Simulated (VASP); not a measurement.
Method: PBE GGA, VASP's PBE PAW potentials (set 64) (plane waves; VASP).

VASP ran on this input.

### POSCAR
```
Pd(111) slab
1
    2.7882083655    -0.0000000000    -0.0000000000
   -1.3941046896     2.4146598363     0.0000000000
    0.0000000000     0.0000000000    31.1407835875
Pd
7
Direct
  0.0000000000   0.0000000000   0.2806830000
  0.6666670000   0.3333330000   0.3537890000
  0.3333330000   0.6666670000   0.4268940000
  0.0000000000   0.0000000000   0.5000000000
  0.6666670000   0.3333330000   0.5731060000
  0.3333330000   0.6666670000   0.6462110000
  0.0000000000   0.0000000000   0.7193170000
```

**KPOINTS**
```
Automatic mesh
0
Gamma
11 11 1
0 0 0
```

### INCAR
```
ENCUT  =  400
LREAL  =  F   # projection in real space or not
GGA  =  PE   # PBE
LWAVE  =  T
EDIFFG  =  -0.03   # ionic stop
SIGMA  =  0.1   # width (eV)
NELM  =  100
LDIPOL  =  T
NSW  =  50   # most ionic steps
NELMIN  =  4
LASPH  =  T   # aspherical one-centre terms
EDIFF  =  1E-5   # SCF stop (eV)
LMAXMIX  =  4
SYSTEM  =  Pd(111) slab
IDIPOL  =  3
ISMEAR  =  1
PREC  =  Normal
IBRION  =  2
DIPOL  =  0.5 0.5 0.5
ISIF  =  2
LCHARG  =  F
ALGO  =  Normal   # blocked Davidson
```

POTCAR, in this order: Pd (PBE.64 set). Program: vasp_std.

Output

### OSZICAR
```
       N       E                     dE             d eps       ncg     rms          rms(c)
DAV:   1     0.407990704672E+03    0.40799E+03   -0.29576E+04  1352   0.122E+03
DAV:   2    -0.188192494185E+02   -0.42681E+03   -0.41022E+03  1548   0.294E+02
DAV:   3    -0.362466153811E+02   -0.17427E+02   -0.16145E+02  1588   0.547E+01
DAV:   4    -0.370785808253E+02   -0.83197E+00   -0.79155E+00  1566   0.104E+01
DAV:   5    -0.371233729144E+02   -0.44792E-01   -0.41708E-01  1584   0.211E+00    0.172E+01
DAV:   6    -0.360881452306E+02    0.10352E+01   -0.87291E+00  1450   0.169E+01    0.117E+01
DAV:   7    -0.554931904616E+02   -0.19405E+02   -0.83759E+01  1948   0.873E+01    0.342E+01
DAV:   8    -0.434207552921E+02    0.12072E+02   -0.27631E+01  1654   0.271E+01    0.217E+01
DAV:   9    -0.394360561725E+02    0.39847E+01   -0.12130E+01  1558   0.241E+01    0.151E+01
DAV:  10    -0.355402910290E+02    0.38958E+01   -0.56918E+00  1560   0.218E+01    0.460E+00
DAV:  11    -0.356644898057E+02   -0.12420E+00   -0.20061E+00  1516   0.113E+01    0.727E+00
DAV:  12    -0.355437211762E+02    0.12077E+00   -0.32086E+00  1436   0.942E+00    0.464E+00
DAV:  13    -0.355294536050E+02    0.14268E-01   -0.15655E+00  1570   0.708E+00    0.434E+00
DAV:  14    -0.354205662712E+02    0.10889E+00   -0.10050E-01  1454   0.221E+00    0.269E+00
DAV:  15    -0.353838383938E+02    0.36728E-01   -0.18602E-02  1562   0.116E+00    0.202E+00
DAV:  16    -0.353558647620E+02    0.27974E-01   -0.49383E-02  1566   0.147E+00    0.629E-01
DAV:  17    -0.353557706755E+02    0.94087E-04   -0.25764E-03  1402   0.318E-01    0.560E-01
DAV:  18    -0.353544678682E+02    0.13028E-02   -0.24405E-03  1572   0.246E-01    0.274E-01
DAV:  19    -0.353542951648E+02    0.17270E-03   -0.42972E-03  1506   0.311E-01    0.205E-01
DAV:  20    -0.353541880211E+02    0.10714E-03   -0.23511E-03  1548   0.282E-01    0.122E-01
DAV:  21    -0.353541704964E+02    0.17525E-04   -0.86111E-05  1406   0.524E-02    0.842E-02
DAV:  22    -0.353542175676E+02   -0.47071E-04   -0.48343E-04  1480   0.118E-01    0.653E-02
DAV:  23    -0.353542610928E+02   -0.43525E-04   -0.23750E-05   850   0.321E-02    0.545E-02
DAV:  24    -0.353543624284E+02   -0.10134E-03   -0.16033E-04  1156   0.745E-02    0.447E-02
DAV:  25    -0.353543751229E+02   -0.12694E-04   -0.24688E-05   898   0.334E-02    0.195E-02
DAV:  26    -0.353543822911E+02   -0.71682E-05   -0.30973E-06   802   0.828E-03
   1 F= -.35354382E+02 E0= -.35352792E+02  d E =-.353544E+02
       N       E                     dE             d eps       ncg     rms          rms(c)
DAV:   1    -0.353548138638E+02   -0.43874E-03   -0.32091E-01  1344   0.237E+00    0.843E-02
DAV:   2    -0.353553276207E+02   -0.51376E-03   -0.48277E-03  1368   0.406E-01    0.150E-01
DAV:   3    -0.353554035633E+02   -0.75943E-04   -0.19705E-03  1462   0.319E-01    0.184E-01
DAV:   4    -0.353556112264E+02   -0.20766E-03   -0.54460E-03  1582   0.366E-01    0.291E-01
DAV:   5    -0.353551939190E+02    0.41731E-03   -0.12454E-03  1554   0.169E-01    0.853E-02
DAV:   6    -0.353551885144E+02    0.54046E-05   -0.47786E-04  1482   0.121E-01    0.747E-02
DAV:   7    -0.353558666422E+02   -0.67813E-03    0.65567E-04  1222   0.919E-02    0.254E-02
DAV:   8    -0.353559598014E+02   -0.93159E-04   -0.95877E-04   708   0.161E-02    0.188E-02
DAV:   9    -0.353559623666E+02   -0.25652E-05   -0.22325E-05   682   0.170E-02
   2 F= -.35355962E+02 E0= -.35354307E+02  d E =-.158008E-02
       N       E                     dE             d eps       ncg     rms          rms(c)
DAV:   1    -0.353559979074E+02   -0.38106E-04   -0.17008E-03  1348   0.172E-01    0.785E-03
DAV:   2    -0.353560031935E+02   -0.52861E-05   -0.29937E-05   842   0.378E-02    0.214E-02
DAV:   3    -0.353560023273E+02    0.86625E-06   -0.29835E-05   724   0.356E-02    0.207E-02
DAV:   4    -0.353560012773E+02    0.10500E-05   -0.33327E-05   698   0.284E-02
   3 F= -.35356001E+02 E0= -.35354354E+02  d E =-.161899E-02
       N       E                     dE             d eps       ncg     rms          rms(c)
DAV:   1    -0.353560425622E+02   -0.40235E-04   -0.69655E-03  1344   0.349E-01    0.150E-02
DAV:   2    -0.353560711690E+02   -0.28607E-04   -0.22018E-04  1404   0.773E-02    0.618E-02
DAV:   3    -0.353560657801E+02    0.53889E-05   -0.32792E-04   822   0.907E-02    0.545E-02
DAV:   4    -0.353560517747E+02    0.14005E-04   -0.46321E-05   774   0.449E-02    0.223E-02
DAV:   5    -0.353560504704E+02    0.13044E-05   -0.57591E-06   678   0.158E-02
   4 F= -.35356050E+02 E0= -.35354403E+02  d E =-.166818E-02
```

OUTCAR:
```
------------------------ aborting loop because EDIFF is reached ----------------------------------------
  FORCE on cell =-STRESS in cart. coord.  units (eV):
  Direction    XX          YY          ZZ          XY          YZ          ZX
  --------------------------------------------------------------------------------------
  Total       -2.5868462     -2.5868474     -0.4915363      0.0000005      0.0000000     -0.0000000
  in kB      -19.7683520    -19.7683612     -3.7562586      0.0000041      0.0000000     -0.0000000
  external PRESSURE =     -14.4309906 kB  Pullay stress =       0.0000000 kB
  volume of cell :      209.66
      direct lattice vectors                 reciprocal lattice vectors
     2.788208366  0.000000000  0.000000000     0.358653253  0.207068579  0.000000000
    -1.394104690  2.414659836  0.000000000     0.000000000  0.414137008  0.000000000
     0.000000000  0.000000000 31.140783587     0.000000000  0.000000000  0.032112230
 POSITION                                       TOTAL-FORCE (eV/Angst)
 -----------------------------------------------------------------------------------
      0.00000      0.00000      8.73754        -0.000000      0.000000     -0.012493
      1.39411      0.80489     11.02273        -0.000000      0.000000      0.024983
     -0.00000      1.60977     13.29366        -0.000000      0.000000      0.023930
      0.00000      0.00000     15.57039        -0.000000      0.000000     -0.000000
      1.39411      0.80489     17.84713         0.000000     -0.000000     -0.023930
     -0.00000      1.60977     20.11806         0.000000     -0.000000     -0.024983
     -1.39410      2.41466     22.40324        -0.000000     -0.000000      0.012493
 -----------------------------------------------------------------------------------
    total drift:                                0.000000      0.000000      0.000000
  FREE ENERGIE OF THE ION-ELECTRON SYSTEM (eV)
  ---------------------------------------------------
  free  energy   TOTEN  =       -35.3560504704 eV

  energy  without entropy=      -35.3511084987  energy(sigma->0) =      -35.35440315

 reached required accuracy - stopping structural energy minimisation
```
(Selected blocks of OUTCAR.)

CONTCAR:
```
Pd(111) slab
   1.00000000000000
     2.7882083655000001    0.0000000000000000    0.0000000000000000
    -1.3941046896000000    2.4146598362999998    0.0000000000000000
     0.0000000000000000    0.0000000000000000   31.1407835874999996
  Pd
     7
Direct
     0.0000000000000000    0.0000000000000000    0.2805818639104237
     0.6666669999999968    0.3333330000000032    0.3539643567370125
     0.3333330000000032    0.6666669999999968    0.4268889107674255
     0.0000000000000000    0.0000000000000000    0.5000000000000000
     0.6666669999999968    0.3333330000000032    0.5731110892325745
     0.3333330000000032    0.6666669999999968    0.6460356432629875
     0.0000000000000000    1.0000000000000000    0.7194181360895763
```

File OUTCAR:
```
 val. band max:        2.1253854174   @ k =   0.1818   0.0000   0.0000

 cond. band min:       2.1310392017   @ k =   0.4545   0.0909   0.0000


 Fermi energy:         2.1301143145

 k-point     1 :       0.0000    0.0000    0.0000
  band No.  band energies     occupation
      1      -4.5613      2.00000
      2      -4.0915      2.00000
      3      -3.4488      2.00000
      4      -2.9322      2.00000
      5      -2.8520      2.00000
      6      -2.6145      2.00000
      7      -2.5806      2.00000
      8      -0.6450      2.00000
      9      -0.6450      2.00000
     10      -0.5520      2.00000
     11      -0.5520      2.00000
     12      -0.4887      2.00000
     13      -0.4887      2.00000
     14      -0.4865      2.00000
     15      -0.4420      2.00000
     16      -0.4420      2.00000
     17      -0.3474      2.00000
     18      -0.3474      2.00000
     19      -0.3101      2.00000
     20      -0.3101      2.00000
     21      -0.2104      2.00000
     22      -0.0978      2.00000
     23      -0.0978      2.00000
     24      -0.0976      2.00000
     25      -0.0976      2.00000
     26       0.5674      2.00000
     27       0.9446      2.00000
     28       0.9446      2.00000
     29       0.9569      2.00000
     30       0.9569      2.00000
     31       1.0937      2.00000
     32       1.0937      2.00000
     33       1.3453      2.00000
     34       1.3453      2.00000
     35       1.6712      2.00000
     36       1.6712      2.00000
     37       1.7833      2.00001
     38       1.9529      2.03106
     39       1.9529      2.03106
     40       2.0811      1.72951
     41       2.0811      1.72948
     42       3.1242     -0.00000

 k-point     2 :       0.0909    0.0000    0.0000
  band No.  band energies     occupation
      1      -4.3083      2.00000
      2      -3.8467      2.00000
      3      -3.2115      2.00000
      4      -2.7080      2.00000
      5      -2.6598      2.00000
      6      -2.4067      2.00000
...
```

The cell is a thin slab with vacuum, built from Pd (fcc): (111) face.
